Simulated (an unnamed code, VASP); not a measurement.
# Cross-check of Si3H (Si(100), buckled dimers) between VASP and the unnamed code

One calculation is typed for both programs; each brings its own data sets and cutoff. How far apart do they land? The cell is taken from a series of runs on this material, whose earlier steps may have relaxed or scaled it; both programs get it as it stands.

Method: plane waves, with VASP 6.6.1 beside it; single point at r2SCAN with rVV10, in the unnamed code.

### Step 1. Set-up

The cell holds 32 atoms: 24 Si and 8 H. Its edges and angles: a = 7.707 Å, b = 7.707 Å, c = 26.295 Å, α = 90.0°, β = 90.0°, γ = 90.0°. It derives from Si. As first built, before any earlier steps moved the atoms: six layers of Si with buckled dimers on top and H below. Vacuum lies along c.

### Step 2. VASP: single point, r2SCAN with rVV10

A single point gives forces, pressure and levels at one fixed geometry, so differences don't come from the geometry; what else differs is listed under the comparison.

Lines of VASP's logs that name or quote its potential files are left out.

Contents of INCAR:

```
SYSTEM = Si3H
PREC = Accurate
ENCUT = 520
EDIFF = 1E-06
NELM = 100
ISMEAR = 0
SIGMA = 0.05
LREAL = Auto
ALGO = Normal
METAGGA = R2SCAN
LUSE_VDW = .TRUE.
IVDW_NL = 2
BPARAM = 11.95
CPARAM = 0.0093
LASPH = .TRUE.
NBANDS = 80
LORBIT = 11
LWAVE = .FALSE.
LCHARG = .FALSE.
NCORE = 8
ISIF = 0
LDIPOL = .TRUE.
IDIPOL = 3
DIPOL = 0.5 0.5 0.408
LVHAR = .TRUE.
```

Contents of POSCAR:

```
Si3H
1.0
    7.7074639149      0.0000000000      0.0000000000
    0.0000000000      7.7074639149      0.0000000000
    0.0000000000      0.0000000000     26.2952480000
Si H
24 8
Direct
    0.0000000000      0.0000000000      0.3233576700
    0.5000000000      0.0000000000      0.3233576700
    0.0000000000      0.5000000000      0.3233576700
    0.5000000000      0.5000000000      0.3233576700
    0.2500000000      0.0000000000      0.3751731100
    0.7500000000      0.0000000000      0.3751731100
    0.2500000000      0.5000000000      0.3751731100
    0.7500000000      0.5000000000      0.3751731100
    0.2500000000      0.2489347228      0.4239563634
    0.7500000000      0.2510652772      0.4239563634
    0.2500000000      0.7488583616      0.4293455256
    0.7500000000      0.7511416384      0.4293455256
    0.0000000000      0.2500000000      0.4737724360
    0.5000000000      0.2500000000      0.4737724360
    0.0000000000      0.7500000000      0.4828993547
    0.5000000000      0.7500000000      0.4828993547
    0.0148929333      0.0120190408      0.5312435318
    0.4851070667      0.0120190408      0.5312435318
    0.9851070667      0.4879809592      0.5312435318
    0.5148929333      0.4879809592      0.5312435318
    0.2500000000      0.0808380797      0.5870443212
    0.7500000000      0.1267782538      0.5595320097
    0.2500000000      0.3732217462      0.5595320097
    0.7500000000      0.4191619203      0.5870443212
    0.0000000000      0.1430561400      0.2852226400
    0.0000000000      0.8569438600      0.2852226400
    0.5000000000      0.1430561400      0.2852226400
    0.5000000000      0.8569438600      0.2852226400
    0.0000000000      0.6430561400      0.2852226400
    0.0000000000      0.3569438600      0.2852226400
    0.5000000000      0.6430561400      0.2852226400
    0.5000000000      0.3569438600      0.2852226400
```

Contents of KPOINTS:

```
Automatic mesh
0
Gamma
3 3 1
0 0 0
```

PAW data sets: Si_GW and H_GW (PBE family, release 64).

Launch:

```
> mpirun -np 8 vasp_std
```

Numbers of over 12 decimals in the logs are rounded to 6 here.

Output:

```text
[banner, memory and clock lines left out]
running    8 mpi-ranks, on    1 nodes
[...]
|                                                                             |
|           W    W    AA    RRRRR   N    N  II  N    N   GGGG   !!!           |
|           W    W   A  A   R    R  NN   N  II  NN   N  G    G  !!!           |
|           W    W  A    A  R    R  N N  N  II  N N  N  G       !!!           |
|           W WW W  AAAAAA  RRRRR   N  N N  II  N  N N  G  GGG   !            |
|           WW  WW  A    A  R   R   N   NN  II  N   NN  G    G                |
|           W    W  A    A  R    R  N    N  II  N    N   GGGG   !!!           |
|                                                                             |
|     For optimal performance we recommend to set                             |
|       NCORE = 2 up to number-of-cores-per-socket                            |
|     NCORE specifies how many cores store one orbital (NPAR=cpu/NCORE).      |
|     This setting can greatly improve the performance of VASP for DFT.       |
[...]
DAV:  19    -0.227537833963E+03   -0.94584E-04   -0.26224E-05   824   0.234E-02    0.172E-03
Total rVV10 correction in eV:      3.0001700   136.8369119
DAV:  20    -0.227537877696E+03   -0.43733E-04   -0.17642E-05   768   0.189E-02    0.125E-03
Total rVV10 correction in eV:      3.0002124   136.8368706
DAV:  21    -0.227537922688E+03   -0.44992E-04   -0.15063E-05   728   0.160E-02    0.560E-04
Total rVV10 correction in eV:      3.0002498   136.8368169
DAV:  22    -0.227537955179E+03   -0.32490E-04   -0.72204E-06   816   0.114E-02    0.718E-04
Total rVV10 correction in eV:      3.0002522   136.8367497
DAV:  23    -0.227537983317E+03   -0.28138E-04   -0.51137E-06   760   0.932E-03    0.451E-04
Total rVV10 correction in eV:      3.0002480   136.8367079
DAV:  24    -0.227537993513E+03   -0.10197E-04   -0.91406E-07   664   0.553E-03    0.347E-04
Total rVV10 correction in eV:      3.0002510   136.8366909
DAV:  25    -0.227537995960E+03   -0.24464E-05   -0.37332E-07   656   0.454E-03    0.148E-04
Total rVV10 correction in eV:      3.0002524   136.8366890
DAV:  26    -0.227537996206E+03   -0.24655E-06   -0.14369E-07   584   0.295E-03
Total rVV10 correction in eV:      3.0002539   136.8366890
Total rVV10 correction in eV:      3.0002527   136.8366884
   1 F= -.22753800E+03 E0= -.22753800E+03  d E =-.112292E-06
```

Parts of OUTCAR (step 2):

```text
 POSITION                                       TOTAL-FORCE (eV/Angst)
 -----------------------------------------------------------------------------------
      0.00000      0.00000      8.50277         0.002044     -0.170537     -0.536279
      3.85373      0.00000      8.50277        -0.002044     -0.170537     -0.536279
      0.00000      3.85373      8.50277        -0.002044      0.170537     -0.536279
      3.85373      3.85373      8.50277         0.002044      0.170537     -0.536279
      1.92687      0.00000      9.86527         0.000000     -0.469326     -0.370042
      5.78060      0.00000      9.86527         0.000000     -0.315631     -0.354379
      1.92687      3.85373      9.86527         0.000000      0.315631     -0.354379
      5.78060      3.85373      9.86527        -0.000000      0.469326     -0.370042
      1.92687      1.91866     11.14804         0.000000     -0.012540     -0.043194
      5.78060      1.93508     11.14804         0.000000      0.012540     -0.043194
      1.92687      5.77180     11.28975         0.000000     -0.010154     -0.018811
      5.78060      5.78940     11.28975        -0.000000      0.010154     -0.018811
      0.00000      1.92687     12.45796         0.000000      0.000000      0.107270
      3.85373      1.92687     12.45796         0.000000      0.000000      0.107270
[...]
-----------------------------------------------------------------------------------
    total drift:                                0.000000     -0.000000     -0.010494

  FREE ENERGIE OF THE ION-ELECTRON SYSTEM (eV)
  ---------------------------------------------------
  free  energy   TOTEN  =      -227.5379962063 eV

  energy  without entropy=     -227.5379960940  energy(sigma->0) =     -227.53799615

[... 3 further parts left out ...]
[key lines of the parts left out:]
E-fermi :  -1.7784
```

The gap is read on the k-mesh alone, so it is an upper bound where the band edges lie off the mesh. The PAW data sets were made with PBE, which is usual practice but a small mismatch for other functionals.

### Step 3. The unnamed code: single point, r2SCAN with rVV10

The unnamed code runs on its default PAW (the set named soft_2) files.

The same cell, functional, mesh and smearing now go to the unnamed code, which takes its cutoff from its data sets.

Contents of input.yaml:

```yaml
crystal:
  lattice:
    - [7.7074639149, 0.0, 0.0]
    - [0.0, 7.7074639149, 0.0]
    - [0.0, 0.0, 26.295248]
  atoms:
    - { symbol: Si, position: [0.0, 0.0, 0.32335767] }
    - { symbol: Si, position: [0.5, 0.0, 0.32335767] }
    - { symbol: Si, position: [0.0, 0.5, 0.32335767] }
    - { symbol: Si, position: [0.5, 0.5, 0.32335767] }
    - { symbol: Si, position: [0.25, 0.0, 0.37517311] }
    - { symbol: Si, position: [0.75, 0.0, 0.37517311] }
    - { symbol: Si, position: [0.25, 0.5, 0.37517311] }
    - { symbol: Si, position: [0.75, 0.5, 0.37517311] }
    - { symbol: Si, position: [0.25, 0.2489347228, 0.4239563634] }
    - { symbol: Si, position: [0.75, 0.2510652772, 0.4239563634] }
    - { symbol: Si, position: [0.25, 0.7488583616, 0.4293455256] }
    - { symbol: Si, position: [0.75, 0.7511416384, 0.4293455256] }
    - { symbol: Si, position: [0.0, 0.25, 0.473772436] }
    - { symbol: Si, position: [0.5, 0.25, 0.473772436] }
    - { symbol: Si, position: [0.0, 0.75, 0.4828993547] }
    - { symbol: Si, position: [0.5, 0.75, 0.4828993547] }
    - { symbol: Si, position: [0.0148929333, 0.0120190408, 0.5312435318] }
    - { symbol: Si, position: [0.4851070667, 0.0120190408, 0.5312435318] }
    - { symbol: Si, position: [0.9851070667, 0.4879809592, 0.5312435318] }
    - { symbol: Si, position: [0.5148929333, 0.4879809592, 0.5312435318] }
    - { symbol: Si, position: [0.25, 0.0808380797, 0.5870443212] }
    - { symbol: Si, position: [0.75, 0.1267782538, 0.5595320097] }
    - { symbol: Si, position: [0.25, 0.3732217462, 0.5595320097] }
    - { symbol: Si, position: [0.75, 0.4191619203, 0.5870443212] }
    - { symbol: H, position: [0.0, 0.14305614, 0.28522264] }
    - { symbol: H, position: [0.0, 0.85694386, 0.28522264] }
    - { symbol: H, position: [0.5, 0.14305614, 0.28522264] }
    - { symbol: H, position: [0.5, 0.85694386, 0.28522264] }
    - { symbol: H, position: [0.0, 0.64305614, 0.28522264] }
    - { symbol: H, position: [0.0, 0.35694386, 0.28522264] }
    - { symbol: H, position: [0.5, 0.64305614, 0.28522264] }
    - { symbol: H, position: [0.5, 0.35694386, 0.28522264] }
hamiltonian:
  xc: r2scan
  pseudopotentials: { kind: paw }
  dispersion: rvv10
kpoints:
  mp_grid: { grid: [3, 3, 1] }
scf:
  occupations: { method: gaussian, width: 0.05 }
  n_extra_bands: 12
efield:
  axis: 3
  dipole_correction: true
  ramp_width: 0.04
output:
  forces: true
  eigenvalues: true
```

Launch:

```
> dft run input.yaml --threads 8 --pin off --max-ram 18432MiB --backend cpu --events-out ev --progress --plain --runs-dir out
```

Output:

```text
scf.n_extra_bands = 12 over 52 filled bands (N_el = 104.0): the run solves 64 bands
Engine: dft, aarch64-unknown-linux-gnu
Pseudopotentials: kind: paw
Pseudopotential: Si, paw, valence charge 4, recommended cutoff 500 eV (meta_gga), Si.paw
Pseudopotential: H, paw, valence charge 1, recommended cutoff 500 eV (meta_gga), H.paw
Functional definition: r2SCAN+rVV10
  parameter k0 = 0.174
  parameter k1 = 0.065
  parameter a1 = 4.9479
  exchange = r2scan_x(k0 = k0, k1 = k1, a1 = a1)
  correlation = r2scan_c + rvv10(11.95, 0.0093)
Crystal: 32 atoms, lattice volume = 1562.069 Å³
Basis set: ecut = 500 eV, 39595 PW (Γ), exchange–correlation on 256×256×864 points (64 copies of the dense FFT grid, shifted against one another)
Bands: 64, of which v1, the nominal top of the filled ones, is band 52 counted from 1 (51 counted from 0)
Symmetry: 4 space group operations
Space group: Pma2 (ITA 28), of the structure as read, at distance tolerance 1.2e-4 Å
k-points: 4 of 9
Non-local potential: Si, projectors of the file, l = 0: 2, l = 1: 2, l = 2: 2
Non-local potential: H, projectors of the file, l = 0: 2, l = 1: 1
PAW form: soft (Blöchl's): semilocal exchange-correlation on the pseudo side does not see the compensation charge
rVV10 density: all electrons in the spheres
PAW frozen core: Si, regenerated for the run's functional (the file was generated under x = pbe(κ = 0.804, μ = 0.219515), c = pbe(β = 0.066725))
PAW one-centre angular grid: Si, 302 points (default); XC on 160 Gauss nodes
PAW one-centre angular grid: H, 302 points (default); XC on 160 Gauss nodes
Initial density: superposition of atomic densities (neutral atoms: chi_scale 0, normalization atom), corrected by the library's trained network
Initial wavefunctions: pseudopotential atomic-orbital guess
Functional: x = r2scan, c = r2scan + rvv10(b = 11.95, C = 0.0093); τ floored in thin density (d = 2e-4 eV/Å³)
SCF iter   1: F=—  HF=-15445.275168 eV  |F-HF|=—  |Δ(HF+E_count)|=         —  Δρ=3.29e-3  dr2=5.33e-1  dr2_τ=1.76e-1  ethr=1.77e-3  p=-0.126 e·Å  D=-1.46e-2 V/Å  ΔV_dip=0.38 eV  dr2_dipole=5.70e-2  V_vac-E_F(+/−)=4.98/4.60 eV  ⟨swp⟩=9.5  Hψ=1506  notcnv=0  defer=2
efield: sawtooth ramp at fractional position 0.9161 (placed from the atoms, in the widest stretch of the axis that holds none; the zero of the levels goes with the place), width 0.0400; the density the first Hamiltonian is built on has a dipole p = -0.126 e·Å; the dipole correction subtracts the counter field D = -1.46e-2 V/Å, which shifts the + side's vacuum level by +0.38 eV against the − side's; the planar-averaged density in the ramp window peaks in size at 2.5e-6 e/Å³
preconditioner: auto → Resta (q_TF=auto, 1.737 Å⁻¹)  ε∞=2.7  [insulator: Δε(μ)=0.433 eV  Ē_g=7.316 eV  σ=0.050 eV  W_gap=1.00  n_scr=130 (ndim 8)  ℏωp=9.6 eV  f_vac=0.589  D(μ)=0.00/eV (n_scr^D=0)  ε∞_Penn≈2.7  vacuum switching on, ρ_ref=3.9e-3 e/Å³]
SCF iter   2: F=—  HF=-15445.234011 eV  |F-HF|=—  |Δ(HF+E_count)|=   4.12e-2  Δρ=1.84e-3  dr2=1.54e-1  dr2_τ=7.11e-4  ethr=5.13e-4  p=0.047 e·Å  D=5.43e-3 V/Å  ΔV_dip=-0.14 eV  dr2_dipole=4.09e-2  V_vac-E_F(+/−)=5.06/5.20 eV  ⟨swp⟩=4.2  Hψ=510  notcnv=0  defer=30
SCF iter   3: F=—  HF=-15445.227932 eV  |F-HF|=—  |Δ(HF+E_count)|=   6.08e-3  Δρ=1.16e-3  dr2=5.65e-2  dr2_τ=1.79e-4  ethr=1.48e-4  p=-0.086 e·Å  D=-9.94e-3 V/Å  ΔV_dip=0.26 eV  dr2_dipole=1.39e-2  V_vac-E_F(+/−)=5.15/4.89 eV  ⟨swp⟩=3.8  Hψ=361  notcnv=0  defer=30
SCF iter   4: F=—  HF=-15445.227664 eV  |F-HF|=—  |Δ(HF+E_count)|=   2.68e-4  Δρ=6.29e-4  dr2=1.75e-2  dr2_τ=5.51e-5  ethr=5.43e-5  p=-0.038 e·Å  D=-4.45e-3 V/Å  ΔV_dip=0.12 eV  dr2_dipole=3.01e-4  V_vac-E_F(+/−)=5.10/4.98 eV  ⟨swp⟩=3.2  Hψ=361  notcnv=0  defer=27
SCF iter   5: F=—  HF=-15445.227311 eV  |F-HF|=—  |Δ(HF+E_count)|=   3.53e-4  Δρ=2.15e-4  dr2=1.65e-3  dr2_τ=5.55e-6  ethr=1.68e-5  p=-0.047 e·Å  D=-5.42e-3 V/Å  ΔV_dip=0.14 eV  dr2_dipole=5.49e-6  V_vac-E_F(+/−)=5.14/5.00 eV  ⟨swp⟩=2.2  Hψ=338  notcnv=0  defer=27
SCF iter   6: F=—  HF=-15445.227596 eV  |F-HF|=—  |Δ(HF+E_count)|=   2.85e-4  Δρ=5.10e-5  dr2=6.95e-5  dr2_τ=4.88e-7  ethr=1.58e-6  p=-0.049 e·Å  D=-5.69e-3 V/Å  ΔV_dip=0.15 eV  dr2_dipole=5.01e-8  V_vac-E_F(+/−)=5.15/5.00 eV  ⟨swp⟩=2.2  Hψ=450  notcnv=0  defer=27
SCF iter   7: F=—  HF=-15445.227719 eV  |F-HF|=—  |Δ(HF+E_count)|=   1.23e-4  Δρ=1.44e-5  dr2=8.40e-6  dr2_τ=6.71e-8  ethr=6.68e-8  p=-0.049 e·Å  D=-5.70e-3 V/Å  ΔV_dip=0.15 eV  dr2_dipole=4.48e-9  V_vac-E_F(+/−)=5.15/5.00 eV  ⟨swp⟩=2.8  Hψ=442  notcnv=0  defer=27
SCF iter   8: F=—  HF=-15445.227728 eV  |F-HF|=—  |Δ(HF+E_count)|=   9.21e-6  Δρ=3.94e-6  dr2=4.36e-7  dr2_τ=5.84e-9  ethr=8.07e-9  p=-0.049 e·Å  D=-5.72e-3 V/Å  ΔV_dip=0.15 eV  dr2_dipole=1.70e-9  V_vac-E_F(+/−)=5.15/5.00 eV  ⟨swp⟩=2.0  Hψ=411  notcnv=0  defer=27
SCF iter   9: F=-15445.227729 eV  HF=-15445.227729 eV  |F-HF|=6.04e-8  |Δ(HF+E_count)|=   1.06e-6  Δρ=1.12e-6  dr2=2.98e-8  dr2_τ=3.53e-10  ethr=9.62e-11  p=-0.049 e·Å  D=-5.72e-3 V/Å  ΔV_dip=0.15 eV  dr2_dipole=4.13e-10  V_vac-E_F(+/−)=5.15/5.00 eV  ⟨swp⟩=20.0  Hψ=1684  notcnv=0
SCF 1 converged in 9 iterations: F = -15445.227729 eV  dr2 = 2.98e-8
  greatest PAW one-centre occupation: 0.683 electrons in one spin orbital (limit 2), on the Si atom at site 23 (counted from 0), in its partial waves of l = 0
SCF converged after 9 iterations
Free energy (F): -15445.227729 eV
Harris-Foulkes:  -15445.227729 eV  (|F-HF|=6.04e-8)
Internal energy: -15445.227729 eV  (E = F + TS)
E sigma→0 (E₀):  -15445.227729 eV
Entropy (-TS):   -0.000000 eV (-0.000 meV/atom)
Fermi energy:    -1.532896 eV
Dipole field:    D = -0.005706 V/Å  (p = -0.049256 e·Å, saw-weighted, corrected)
Work function:   Φ+ = 5.1509 eV   Φ− = 5.0009 eV
Levels:          The Fermi level and band energies are counted from a zero that moves with the ramp; work functions are not
--- Per-component energies (eV) ---
  E_band       = -687.760731
  E_kinetic    = 1068.901016
  E_local      = -32994.148361  (includes V_loc(G=0)·N_el)
  E_nonlocal   = 612.304042
  E_hartree    = 15960.747263
  E_xc         = -1288.735601
  E_vxc        = -1286.184362  (∫ρ·V_xc dr)
  E_paw        = -12470.868473  (= ΣΔE_a)
  E_vpaw       = -63.808017  (= ΣTr[D̂ρ^β])
  E_aug_tail   = -0.002101  (compensation charges beyond the density's cutoff)
  E_vtau       = 53.648287  (kinetic-family band-sum trace: ∫τ·v_τ [+ j·A + Jᵃ·Aᵃ] dr)
  E_efield     = 0.000141  (sawtooth field / dipole correction)
  E_vefield    = 0.038194  (∫n·V_field dr)
  E_ewald      = 13668.408738
  E_core_change = -1.834392  (= ΣΔE_core)
  E_smearing   = -0.000000  (= −TS)
  E_closure    = -0.000000  (closes the sum)
  Σ components = -15445.227729   (vs F -15445.227729, Δ=0.00e0)
--- Forces (eV/Å), atoms counted from 1 ---
  atom   1  Si     0.00213246    -0.17047771    -0.52743282
  atom   2  Si    -0.00213246    -0.17047771    -0.52743282
  atom   3  Si    -0.00213246     0.17047771    -0.52743282
  atom   4  Si     0.00213246     0.17047771    -0.52743282
  atom   5  Si     0.00000000    -0.47196897    -0.37406253
  atom   6  Si     0.00000000    -0.31752768    -0.35803339
  atom   7  Si     0.00000000     0.31752768    -0.35803339
  atom   8  Si     0.00000000     0.47196897    -0.37406253
  atom   9  Si     0.00000000    -0.01439224    -0.04139771
  atom  10  Si     0.00000000     0.01439224    -0.04139771
  atom  11  Si     0.00000000    -0.01071352    -0.01685274
  atom  12  Si     0.00000000     0.01071352    -0.01685274
  atom  13  Si     0.00000000     0.00000000     0.10533973
  atom  14  Si     0.00000000    -0.00000000     0.10533973
  atom  15  Si    -0.00000000     0.00000000     0.01927456
  atom  16  Si     0.00000000     0.00000000     0.01927456
  atom  17  Si    -0.07908913     0.08557346     0.06131191
  atom  18  Si     0.07908913     0.08557346     0.06131191
  atom  19  Si     0.07908913    -0.08557346     0.06131191
  atom  20  Si    -0.07908913    -0.08557346     0.06131191
  atom  21  Si     0.00000000     0.14565892    -0.11895811
  atom  22  Si     0.00000000     0.11955610    -0.04857305
  atom  23  Si     0.00000000    -0.11955610    -0.04857305
  atom  24  Si     0.00000000    -0.14565892    -0.11895811
  atom  25  H      0.00546747    -0.04324033     0.45912900
  atom  26  H     -0.01107414     0.06475370     0.42364973
  atom  27  H     -0.00546747    -0.04324033     0.45912900
  atom  28  H      0.01107414     0.06475370     0.42364973
  atom  29  H      0.01107414    -0.06475370     0.42364973
  atom  30  H     -0.00546747     0.04324033     0.45912900
  atom  31  H     -0.01107414    -0.06475370     0.42364973
  atom  32  H      0.00546747     0.04324033     0.45912900
  max |Σ_I F_I| component: 1.05e-4 eV/Å
--- Band table (eV) ---
  k-point 0: bands = [... 48 lower, -2.3259, -2.2847, -2.0299, -1.9514, -1.3686, -0.5090, -0.4100, -0.3007, ... 8 higher]
  k-point 1: bands = [... 48 lower, -2.2645, -2.1142, -1.9147, -1.9131, -1.2444, -0.5001, 0.1201, 0.2839, ... 8 higher]
  k-point 2: bands = [... 48 lower, -2.4180, -2.3415, -2.1665, -1.7931, -0.7474, -0.5917, 0.1081, 0.3631, ... 8 higher]
  k-point 3: bands = [... 48 lower, -2.7904, -2.7432, -2.0305, -1.7070, -0.5759, -0.3897, 0.4279, 0.6229, ... 8 higher]
```

The job ended after 79 s (8 threads of Arm Neoverse N1, shared host; peak memory 5.5 GiB).

Reading the cycles: dr2 is the Hartree energy of the density residual (eV), the measure of convergence; HF is the Harris–Foulkes estimate of the energy, which meets the free energy F at convergence.

### Step 4. Side by side

Known differences besides the PAW data sets themselves: VASP keeps PBE cores, the unnamed code makes them for the functional; the cutoff is 500 eV in the unnamed code and 520 eV in VASP (PREC = Accurate, projectors in real space). Total energies have different zeros and are not compared.

The two programs side by side:

```csv
quantity,unnamed code,VASP,difference
gap on the k mesh (eV),0.338,0.341,-0.002
```

Forces on 10 of the 32 atoms, picked by the larger force of the two programs (eV/Å; atoms numbered as in POSCAR):

```csv
atom,"unnamed code x, y, z","VASP x, y, z"
Si1,"0.002, -0.170, -0.527","0.002, -0.171, -0.536"
Si2,"-0.002, -0.170, -0.527","-0.002, -0.171, -0.536"
Si3,"-0.002, 0.170, -0.527","-0.002, 0.171, -0.536"
Si4,"0.002, 0.170, -0.527","0.002, 0.171, -0.536"
Si5,"0.000, -0.472, -0.374","0.000, -0.469, -0.370"
Si6,"0.000, -0.318, -0.358","0.000, -0.316, -0.354"
Si7,"0.000, 0.318, -0.358","0.000, 0.316, -0.354"
Si8,"0.000, 0.472, -0.374","0.000, 0.469, -0.370"
H25,"0.005, -0.043, 0.459","0.005, -0.049, 0.465"
H27,"-0.005, -0.043, 0.459","-0.005, -0.049, 0.465"
```

The forces differ by 3.8 meV/Å r.m.s., which is 1.8 % of the r.m.s. force of 0.21 eV/Å (both taken over all components).

### Step 5. What moves the difference

How far does this hang on the set-up? Further runs change one program's set-up at a time, as the table lists.

```csv
run,r.m.s. force difference (% of the r.m.s. force)
as above,1.8
VASP with the data sets Si and H_h and a cutoff of 1120 eV,4.3
```

### Step 6. Results

| Item | Value |
| --- | --- |
| r.m.s. force difference (single point, r2SCAN with rVV10) | 1.8 % of the r.m.s. force |

The r.m.s. force difference is 1.8 % of the r.m.s. force (single point, r2SCAN with rVV10), within the 3 % picked in this series as the mark of a large difference. For single point, r2SCAN with rVV10: no further run halves the r.m.s. force difference (one raises it to 4.3 % of the r.m.s. force). How closely two codes agree says nothing of how well the functional describes the real material.

[Lines on the potential files, build, host, timing and source positions are cut from VASP's logs without a mark.]

[Logs are printed without paths, hosts, clocks, repeated set-up lines and the standing remarks that a program may print on its own settings, such as how far it seeks lower states.]

[Hosts, paths, dates, database ids (printed as entryN), source tags and the programs' standing remarks are cut or masked in the printed files.]
